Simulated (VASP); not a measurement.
Here is a VASP 6.6.1 calculation.

INCAR

```
SYSTEM = Ba6As
PREC = Accurate
ENCUT = 520
EDIFF = 1E-7
ISMEAR = 0
SIGMA = 0.1
LREAL = .False.
LASPH = .True.
NELM = 100
ALGO = Fast
ISIF = 2
LWAVE = .False.
LCHARG = .True.
GGA = PE
LELF = .True.
LVHAR = .True.
NBANDS = 42
```

Contents of KPOINTS:

```
Automatic mesh
0
Gamma
  6 6 6
  0 0 0
```

File POSCAR:

```
Ba6As
1.0
   -4.9422801790      4.9422801790      4.9422801790
    4.9422801790     -4.9422801790      4.9422801790
    4.9422801790      4.9422801790     -4.9422801790
Ba As
6 1
Direct
    0.0000000000      0.3131070461      0.3131070461
    0.0000000000      0.6868929539      0.6868929539
    0.3131070461      0.0000000000      0.3131070461
    0.6868929539      0.0000000000      0.6868929539
    0.3131070461      0.3131070461      0.0000000000
    0.6868929539      0.6868929539      0.0000000000
    0.0000000000      0.0000000000      0.0000000000
```

Potentials or basis: VASP PAW PBE potentials, release 64 (Ba_sv, As).

Command:

```console
$ cat potpaw_PBE.64/Ba_sv/POTCAR potpaw_PBE.64/As/POTCAR > POTCAR
$ mpirun -np 1 vasp_std > vasp.out
```

Question: Estimate the band gap on the k mesh.

Answer: None (metal or under the smearing width).

Question: What does it give for the largest force?

Answer: 0.077 eV/Å.

Forces in eV/Å, atoms in the order of the input:
```
Ba   0.077  0.000  0.000
Ba  -0.077  0.000  0.000
Ba   0.000  0.077  0.000
Ba   0.000 -0.077  0.000
Ba   0.000  0.000  0.077
Ba   0.000  0.000 -0.077
As   0.000  0.000  0.000
```

The run has no spin-orbit coupling, so splittings on Ba are missing.

The PBE single point behind this (7 atoms in its input) took 15 min (wall time) on one MPI rank of Intel Xeon Platinum 8488C (Sapphire Rapids). The host was shared with other jobs.
